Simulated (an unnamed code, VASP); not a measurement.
# Nb2Al (Nb-Al-Nb stack, (111) layers) in two plane-wave programs, part 2 of 2

Aim: how closely do two programs agree when they are given the same cell, functional and k mesh? The cell is taken from a series of runs on this material, whose earlier steps may have relaxed, scaled, displaced or heated it; both programs get it as it stands.

VASP 6.6.1 and the unnamed code.

So far: Starting point; VASP: zone-centre phonons, LDA.

## Step 3: unnamed code: zone-centre phonons, LDA

Level of this step: the unnamed code beside VASP: Kohn-Sham DFT, plane waves, LDA (unnamed code).

The unnamed code runs on its PAW soft_1 files.

The same cell, functional (in two slightly different forms), mesh and smearing now go to the unnamed code, which takes its cutoff from its data sets.

The input, input.yaml:

```yaml
crystal:
  lattice:
    - [2.7357215805, 0.0, 0.0]
    - [-1.3678607902, 2.3692043864, 0.0]
    - [0.0, 0.0, 33.1530758754]
  atoms:
    - { symbol: Nb, position: [0.0, 0.0, 0.1645891042] }
    - { symbol: Al, position: [0.3333333333, 0.6666666667, 0.2364266299] }
    - { symbol: Nb, position: [0.6666666667, 0.3333333333, 0.3082641556] }
  periodic: [true, true, false]
kpoints:
  mp_grid: { grid: [6, 6, 1] }
hamiltonian:
  xc: lda
  pseudopotentials: { kind: paw, paw: { folder: soft_1 }, xc_functional: pbe }
scf:
  occupations: { method: methfessel_paxton, width: 0.2 }
output:
  eigenvalues: true
phonons:
  method: dfpt
  qmesh: [2, 2, 1]
  temperatures: { t_max: 1000, t_step: 50 }
  qpath:
    path:
      - [0.0, 0.0, 0.0]
      - [0.5, 0.0, 0.0]
      - [0.33333333, 0.33333333, 0.0]
      - [0.0, 0.0, 0.0]
    npoints: 10
```

Command:

```bash
$ dft run input.yaml --threads 4 --pin off --max-ram 12288MiB --backend cpu --events-out ev --progress --plain --runs-dir out
```

Numbers of over 12 decimals in the logs are rounded to 6 here.

What it wrote:

```text
Warning: crystal.symmetry: narrowed to the stabiliser of the run's FFT grids — unitary ops 12 → 6. A phonons.method: dfpt run fills in the rows of the dynamical matrix that it does not solve by its symmetry operations, which is exact only for operations that map its FFT grids onto themselves: filled in by any other, the frequencies could depend on the order in which like atoms are typed, or, by more than the grids' own error, on where the crystal sits among the grids' points. Excluded: 6 operations. The run can therefore solve more perturbations, solve them on more k-points, or both, and cost more. [rest of the remark cut]
Engine: dft, aarch64-unknown-linux-gnu
Pseudopotentials: kind: paw
Pseudopotential: Nb, paw, valence charge 13, recommended cutoff 420 eV (normal), soft_1/Nb.paw
Pseudopotential: Al, paw, valence charge 3, recommended cutoff 420 eV (normal), soft_1/Al.paw
Functional definition: SPW92
  exchange = slater_x
  correlation = pw_c
Crystal: 3 atoms, lattice volume = 214.881 Å³
Basis set: ecut = 420 eV, 4209 PW (Γ), exchange–correlation on 40×40×450 points (8 copies of the dense FFT grid, shifted against one another)
Bands: 19, of which v1, the nominal top of the filled ones, is band 15 counted from 1 (14 counted from 0)
Symmetry: 12 space group operations
k-points: 7 of 36 (irreducible under 6 space group operations, time reversal used)
Non-local potential: Nb, projectors of the file, l = 0: 3, l = 1: 2, l = 2: 2, l = 3: 1
Non-local potential: Al, projectors of the file, l = 0: 2, l = 1: 2, l = 2: 1
PAW form: soft (Blöchl's): semilocal exchange-correlation on the pseudo side does not see the compensation charge
PAW frozen core: Nb, regenerated for the run's functional, and the local potential with it (the file was generated under x = pbe(κ = 0.804, μ = 0.219515), c = pbe(β = 0.066725))
PAW frozen core: Al, regenerated for the run's functional, and the local potential with it (the file was generated under x = pbe(κ = 0.804, μ = 0.219515), c = pbe(β = 0.066725))
PAW one-centre angular grid: Nb, 590 points (default); XC on 64 Gauss nodes
PAW one-centre angular grid: Al, 110 points (default); XC on 64 Gauss nodes
Initial density: superposition of atomic densities (neutral atoms: chi_scale 0, normalization atom)
Initial wavefunctions: pseudopotential atomic-orbital guess
Functional: x = slater, c = lda
SCF iter   1: F=—  HF=-9397.836788 eV  |F-HF|=—  |Δ(HF+E_count)|=         —  Δρ=3.62e-2  dr2=1.41e1  ethr=3.10e-3  ⟨swp⟩=13.3  Hψ=1196  notcnv=0
preconditioner: auto → LDOS  [insulator: Δε(μ)=0.319 eV  Ē_g=4.779 eV  σ=0.200 eV  W_gap=0.98  n_scr=20 (ndim 8)  ℏωp=9.1 eV  f_vac=0.695  D(μ)=0.88/eV (n_scr^D=8)  ε∞_Penn≈4.7  β→1.0]
SCF iter   2: F=—  HF=-9423.648710 eV  |F-HF|=—  |Δ(HF+E_count)|=    2.58e1  S|Δr|=    0.00e0  Δρ=9.11e-2  dr2=2.26e2  ethr=3.10e-3  ⟨swp⟩=8.6  Hψ=580  notcnv=0  defer=2  recentre
SCF iter   3: F=—  HF=-9396.205209 eV  |F-HF|=—  |Δ(HF+E_count)|=    2.74e1  S|Δr|=    0.00e0  Δρ=1.64e-2  dr2=1.86e0  ethr=3.10e-3  ⟨swp⟩=5.7  Hψ=571  notcnv=0  defer=1
SCF iter   4: F=—  HF=-9395.926174 eV  |F-HF|=—  |Δ(HF+E_count)|=   2.79e-1  S|Δr|=    0.00e0  Δρ=3.09e-3  dr2=6.66e-2  ethr=3.10e-3  ⟨swp⟩=3.4  Hψ=316  notcnv=0  defer=1
SCF iter   5: F=—  HF=-9395.929577 eV  |F-HF|=—  |Δ(HF+E_count)|=   3.40e-3  S|Δr|=    0.00e0  Δρ=1.95e-3  dr2=3.58e-2  ethr=2.30e-4  ⟨swp⟩=3.6  Hψ=324  notcnv=0  defer=2
SCF iter   6: F=—  HF=-9395.928313 eV  |F-HF|=—  |Δ(HF+E_count)|=   1.26e-3  S|Δr|=    0.00e0  Δρ=1.02e-3  dr2=2.79e-3  ethr=1.23e-4  ⟨swp⟩=2.4  Hψ=172  notcnv=0  defer=2
SCF iter   7: F=—  HF=-9395.928314 eV  |F-HF|=—  |Δ(HF+E_count)|=   8.78e-7  S|Δr|=    0.00e0  Δρ=6.93e-4  dr2=3.39e-3  ethr=9.63e-6  ⟨swp⟩=3.7  Hψ=252  notcnv=0  defer=2
SCF iter   8: F=—  HF=-9395.927992 eV  |F-HF|=—  |Δ(HF+E_count)|=   3.22e-4  S|Δr|=    0.00e0  Δρ=2.51e-4  dr2=1.78e-4  ethr=9.63e-6  ⟨swp⟩=2.1  Hψ=175  notcnv=0  defer=2
SCF iter   9: F=—  HF=-9395.927996 eV  |F-HF|=—  |Δ(HF+E_count)|=   4.32e-6  S|Δr|=    0.00e0  Δρ=1.16e-4  dr2=1.06e-4  ethr=6.13e-7  ⟨swp⟩=3.9  Hψ=308  notcnv=0  defer=2
SCF iter  10: F=—  HF=-9395.927993 eV  |F-HF|=—  |Δ(HF+E_count)|=   2.78e-6  S|Δr|=    0.00e0  Δρ=4.04e-5  dr2=3.83e-6  ethr=3.65e-7  ⟨swp⟩=2.1  Hψ=179  notcnv=0  defer=2
SCF iter  11: F=—  HF=-9395.927988 eV  |F-HF|=—  |Δ(HF+E_count)|=   5.29e-6  S|Δr|=    0.00e0  Δρ=1.28e-5  dr2=7.96e-7  ethr=1.32e-8  ⟨swp⟩=4.1  Hψ=324  notcnv=0  defer=2
SCF iter  12: F=—  HF=-9395.927972 eV  |F-HF|=—  |Δ(HF+E_count)|=   1.56e-5  S|Δr|=    0.00e0  Δρ=8.47e-6  dr2=1.46e-7  ethr=2.74e-9  ⟨swp⟩=3.6  Hψ=302  notcnv=0  defer=2
SCF iter  13: F=—  HF=-9395.927972 eV  |F-HF|=—  |Δ(HF+E_count)|=   1.32e-9  S|Δr|=    0.00e0  Δρ=1.35e-6  dr2=1.38e-8  ethr=5.03e-10  ⟨swp⟩=3.4  Hψ=313  notcnv=0  defer=2
SCF iter  14: F=—  HF=-9395.927972 eV  |F-HF|=—  |Δ(HF+E_count)|=   6.31e-9  S|Δr|=    0.00e0  Δρ=3.68e-7  dr2=5.16e-10  ethr=4.75e-11  ⟨swp⟩=3.1  Hψ=226  notcnv=0  defer=2
SCF iter  15: F=—  HF=-9395.927972 eV  |F-HF|=—  |Δ(HF+E_count)|=   1.57e-9  S|Δr|=    0.00e0  Δρ=7.98e-8  dr2=3.26e-11  ethr=1.78e-12  ⟨swp⟩=4.3  Hψ=328  notcnv=0  defer=2
SCF iter  16: F=-9395.927972 eV  HF=-9395.927972 eV  |F-HF|=1.22e-10  |Δ(HF+E_count)|=  1.29e-10  S|Δr|=    0.00e0  Δρ=2.70e-8  dr2=3.45e-12  ethr=1.00e-12  ⟨swp⟩=16.3  Hψ=1162  notcnv=0
SCF 1 converged in 16 iterations: F = -9395.927972 eV  dr2 = 3.45e-12
  greatest PAW one-centre occupation: 0.997 electrons in one spin orbital (limit 2), on the Nb atom at site 2 (counted from 0), in its partial waves of l = 0
phonons: the bands overlap, so this run is a metal and interpolates without the dipole-dipole term. If the crystal is really an insulator or semiconductor, its LO-TO splitting is missing
NSCF: frozen V_eff on 7 k-points
NSCF: frozen V_eff on 13 k-points
DFPT response loops at q = (0, 0, 0) (fractional): preconditioner auto → none (partly filled bands, converged f_vac=0.702); β = 0.50; Broyden in place of MSR1
NSCF: frozen V_eff on 26 k-points
DFPT response loops at q = (0, -0.5, 0) (fractional): mixed as the last ones told, above
SCF converged after 16 iterations
Stability not checked: this state was not tested for a lower state beside it, because cold or Methfessel-Paxton smearing, or corrected tetrahedra, fill the levels in a way that the test cannot read (fill_not_monotonic; see scf.lower_state_search)
Free energy (F): -9395.927972 eV
Harris-Foulkes:  -9395.927972 eV  (|F-HF|=1.22e-10)
Internal energy: -9395.905346 eV  (E = F + TS)
E sigma→0 (E₀):  -9395.922316 eV
Entropy (-TS):   -0.022627 eV (-7.542 meV/atom)
Fermi energy:    -5.744683 eV
--- Per-component energies (eV) ---
  E_band       = -777.459030
  E_kinetic    = 774.452106
  E_local      = -68101.138787  (includes V_loc(G=0)·N_el)
  E_nonlocal   = 213.917647
  E_hartree    = 33506.739972
  E_xc         = -366.773445
  E_vxc        = -430.132073  (∫ρ·V_xc dr)
  E_paw        = -6394.342246  (= ΣΔE_a)
  E_vpaw       = -248.038183  (= ΣTr[D̂ρ^β])
  E_aug_tail   = 0.000083  (compensation charges beyond the density's cutoff)
  E_ewald      = 30970.332220
  E_core_change = 0.907104  (= ΣΔE_core)
  E_smearing   = -0.022627  (= −TS)
  E_closure    = 0.000000  (closes the sum)
  Σ components = -9395.927972   (vs F -9395.927972, Δ=0.00e0)
--- Band table (eV; the first three rows and the last of 7) ---
  k-point 0: bands = [... 11 lower, -7.9588, -5.9019, -5.5139, -5.0909, -5.0909, -5.0908, -5.0908, -1.6160]
  k-point 1: bands = [... 11 lower, -7.4704, -5.9462, -5.9307, -5.8700, -5.8164, -3.9992, -3.9932, -3.2262]
  k-point 2: bands = [... 11 lower, -8.1746, -6.9006, -6.0354, -4.5952, -4.0812, -2.9781, -2.7928, -2.6553]
  k-point 6: bands = [... 11 lower, -7.2278, -5.8028, -5.8028, -5.7277, -5.7213, -5.4973, -5.4973, -2.1334]
--- Phonons (Γ-DFPT): 6 representative perturbations + reference (Σ response iterations 37) ---
  ASR residual: 4.633e-5 → 0.000e0 eV/Å²; symmetrization residual: 6.344e-6 eV/Å²
  The last average, over the group as it would stand without the narrowing to the FFT grids, took up to 5.197e-7 eV/Å² of the zone centre's force constants
  ASR residual per site (eV/Å²): 4.63e-5 9.67e-6 4.53e-5
  Γ frequencies (cm⁻¹): -43.16 -43.16 0.00 0.00 0.00 132.65 138.17 138.17 307.28
--- Phonons (arbitrary-q DFPT): 2 irreducible q on the 2×2×1 mesh ---
  q = [0.0000, 0.0000, 0.0000] (star 1, of the zone-centre solve; hermiticity 1.55e-6, symmetrization 3.83e-12, taken by the last average 6.35e-8): -43.16 -43.16 -0.00 -0.00 0.00 132.65 138.17 138.17 307.28
  q = [0.0000, -0.5000, 0.0000] (star 3, 9 solved perturbations on 13 of 36 k-point pairs; hermiticity 5.92e-6, symmetrization 1.49e-6, taken by the last average 9.68e-8): 40.27 54.86 163.98 171.17 197.17 204.47 213.53 285.35 332.58
  sum rule: each row above includes the acoustic sum rule's correction from the zone centre's row sums; it moved no ω² by more than (0.37 cm⁻¹)²
  mesh force constants: q→R imaginary residual 1.35e-17; ASR residual 4.633e-5 → 0.000e0 eV/Å²; symmetrization residual 7.105e-15 eV/Å²
  interpolated dispersion: 31 rows × 9 modes
  density of states and harmonic sums: on the 26×26×1 q-mesh, interpolated from the force constants of a 2×2×1 supercell (no non-analytic term)
  largest difference from the sums on the solved wave vectors: F 1.93e-1 eV, S 2.86e-4 and C_V 9.33e-5 eV/K
  zero-point energy: 0.094162 eV/cell   skipped modes (ω ≤ 0): 19, of them read as no rigid motion or as one in doubt: 16 (1.627e-1 modes/cell left out, lowest -43.16 cm⁻¹)   left out of the sums: 1.86e-2 of the cell's modes: C_V's classical limit lies that fraction below 3 k_B per atom; for a crystal, a wire or a layer, F and S can be off by more, and a phonons.interpolated_qmesh denser along its periods is the remedy for the sampling
```

Wall time 35 s (4 threads of Arm Neoverse V1, shared host); peak memory 0.65 GiB.

Reading the cycles: dr2 is the Hartree energy of the density residual (eV), the measure of convergence; HF is the Harris–Foulkes estimate of the energy, which meets the free energy F at convergence.

## Step 4: Comparison

Known differences besides the potentials themselves: the unnamed code cuts the interaction across the vacuum, VASP repeats the sheet without a dipole correction; VASP's run holds the zone centre alone; the cutoff is 420 eV in the unnamed code and 500 eV in VASP; VASP's log shows a relativistic correction to its local exchange, the unnamed code's none. Total energies have different zeros and are not compared.

Both answers:

```tsv
quantity	unnamed code	VASP	difference
optical mode 1 to 2 (imaginary, printed as negative) (cm⁻¹)	-43.2	-42.6	-0.5
optical mode 3 (cm⁻¹)	132.7	132.9	-0.15 %
optical mode 4 to 5 (cm⁻¹)	138.2	138.4	-0.16 %
optical mode 6 (cm⁻¹)	307.3	308.5	-0.39 %
```

Modes are paired by rising frequency, not by their patterns, so a pair may set unlike modes beside each other; they are those without the splitting of longitudinal modes. Where the cell holds vacuum, a pressure given here is an average over it and none of the material.

## Step 5: What came out

* r.m.s. difference of the optical zone-centre modes, each program's sorted by frequency (zone-centre phonons, LDA): 0.60 cm⁻¹

In words: The r.m.s. difference of the optical zone-centre modes, each program's sorted by frequency is 0.60 cm⁻¹ (zone-centre phonons, LDA). Such differences can come from data sets, numerical settings and the points named under the comparisons, not from the functional's error against experiment.

[Lines on the potential files, build, host, timing and source positions are cut from VASP's logs without a mark.]

[Logs are printed without paths, hosts, clocks, repeated set-up lines and the standing remarks that a program may print on its own settings, such as how far it seeks lower states.]

[Hosts, paths, dates, database ids (printed as entryN), source tags and the programs' standing remarks are cut or masked in the printed files.]

[VASP runs that did not converge can be left out without a line of their own.]
